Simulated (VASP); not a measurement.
Data:

```xyz
3
Lattice="1.8324 -3.1738 0.0000 1.8324 3.1738 0.0000 0.0000 0.0000 5.9043" Properties=species:S:1:pos:R:3 pbc="T T T"
Sn     0.0000     0.0000     0.0000
S      1.8324     1.0579     1.4632
S      1.8324    -1.0579     4.4411
```

These are r2SCAN+rVV10, VASP's PBE PAW potentials (set 64) (plane waves; VASP) values and carry that method's errors. Settings: 520 eV cut-off, 8×8×4 Γ-centred mesh, tetrahedra with Blöchl corrections, potentials Sn_d S.

The path is coarsely sampled, so an indirect gap can come out somewhat too large. Unless said otherwise, spin-orbit coupling is left out, though it shifts the bands of the heavy elements here.

Task: Predict the energy per atom (σ→0), band gap (over mesh and band path) with the smallest direct gap where there is one.

Result: 
The band gap (over mesh and band path) comes out as 1.71 eV. The smallest direct gap (over mesh and band path) is 2.23 eV and the energy per atom (σ→0) is -1338.0 kJ/mol of atoms.

Total energies compare only between runs with the same potentials, cut-off and functional.

The compound is SnS2 in the 1T layered structure. It was relaxed first.
